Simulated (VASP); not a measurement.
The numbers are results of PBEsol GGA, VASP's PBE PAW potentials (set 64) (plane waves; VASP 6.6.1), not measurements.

A VASP calculation is set up with these files.

### KPOINTS
```
Automatic mesh
0
Gamma
14 14 11
0 0 0
```

File POSCAR:
```
NbIr
1
    2.8385823692     0.0000000000     0.0000000000
   -0.0000000000     2.8385823692     0.0000000000
   -0.0000000000     0.0000000000     3.8574093498
Nb Ir
1 1
Direct
  0.5000000000   0.5000000000   0.5000000000
  0.0000000000   0.0000000000   1.0000000000
```

**INCAR**
```
! general
SYSTEM  = NbIr
PREC    = Accurate
ENCUT   = 400
LREAL   = .FALSE.
LASPH   = .TRUE.

! electronic loop
EDIFF   = 1E-7
NELM    = 100
ALGO    = Normal
LMAXMIX = 6

! smearing
ISMEAR  = -5

! functional
GGA     = PS

! ions
ISIF    = 2

! output
LWAVE   = .FALSE.
LCHARG  = .TRUE.
LORBIT  = 11
NEDOS   = 601
```

POTCAR, in this order: Nb_sv Ir (PBE.64 set). Program: vasp_std.

Unless said otherwise, spin-orbit coupling is left out, though it shifts the bands of the heavy elements here.

Task: Estimate the energy per atom (σ→0), band gap (on the k-mesh).

Result: 
```yaml
energy per atom (σ→0): -10.931 eV/atom
band gap (on the k-mesh): none (metal, semimetal or under 0.01 eV)
```

### OSZICAR
```
...
DAV:  10    -0.218618111295E+02    0.49239E-03   -0.24377E-03 10551   0.532E-01    0.413E-02
DAV:  11    -0.218617456021E+02    0.65527E-04   -0.16043E-04 10085   0.990E-02    0.200E-02
DAV:  12    -0.218617577853E+02   -0.12183E-04   -0.11548E-05 10032   0.399E-02    0.985E-03
DAV:  13    -0.218617643347E+02   -0.65494E-05   -0.20182E-06 10926   0.129E-02    0.247E-03
DAV:  14    -0.218617656555E+02   -0.13208E-05   -0.13598E-07  4296   0.316E-03    0.658E-04
DAV:  15    -0.218617658778E+02   -0.22231E-06   -0.23020E-08  3933   0.177E-03    0.240E-04
DAV:  16    -0.218617659008E+02   -0.23039E-07   -0.65993E-09  3597   0.935E-04
   1 F= -.21861766E+02 E0= -.21861766E+02  d E =0.000000E+00
```

The structure comes from a computed database's NbIr entry (P4/mmm); how it stands against other phases isn't given here. It was relaxed first.
